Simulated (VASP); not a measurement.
From VASP inputs to the unnamed code: LaN (zincblende)

INCAR

```
EDIFF = 1E-7
NSW = 40
ISMEAR = -1
NBANDS = 15
SIGMA = 0.02
EDIFFG = -5E-3
PREC = Accurate
LREAL = .FALSE.
IBRION = 2
LWAVE = .FALSE.
ENCUT = 600
LCHARG = .FALSE.
LASPH = .TRUE.
GGA = PE
ISIF = 3
NELM = 120
```

KPOINTS

```
KPOINTS created by Atomic Simulation Environment
0
Gamma
6 6 6
0 0 0
```

POSCAR

```
La N
 1.0000000000000000
     0.0000000000000000    3.0084567827000002    3.0084567827000002
     3.0084567827000002    0.0000000000000000    3.0084567827000002
     3.0084567827000002    3.0084567827000002    0.0000000000000000
 La  N
   1   1
Cartesian
  0.0000000000000000  0.0000000000000000  0.0000000000000000
  1.5042283913500001  1.5042283913500001  1.5042283913500001
```

VASP ran with the recommended PBE PAW datasets (16 valence electrons in the cell).

Problem. Write an unnamed-code input for this cell and level of theory.

Solution. 

```yaml
crystal:
  lattice:
    - [0.0, 3.0084567827, 3.0084567827]
    - [3.0084567827, 0.0, 3.0084567827]
    - [3.0084567827, 3.0084567827, 0.0]
  atoms:
    - { symbol: La, position: [0.0, 0.0, 0.0] }
    - { symbol: "N", position: [0.25, 0.25, 0.25] }
kpoints:
  mp_grid: { grid: [6, 6, 6] }
hamiltonian:
  xc: pbe
scf:
  occupations: { method: fermi_dirac, width: 0.02 }
relax:
  f_tol: 0.005
  cell: {}
```

Other inputs would serve too.

```
                                              VASP                unnamed
relaxed cell vector lengths  3.966, 3.966, 3.966 Å  3.969, 3.969, 3.969 Å
        relaxed cell volume               44.11 Å³               44.21 Å³
```

Each program uses its own PAW datasets. VASP's cell holds 16 valence electrons and the unnamed code's 16.

Time and hardware: the PBE relaxation behind this (2 atoms in its input) took 26 s of wall time on one MPI rank of Intel Xeon Platinum 8488C. Command: `mpirun -np 1 vasp_std`. The host was shared with other jobs, which can slow a run.
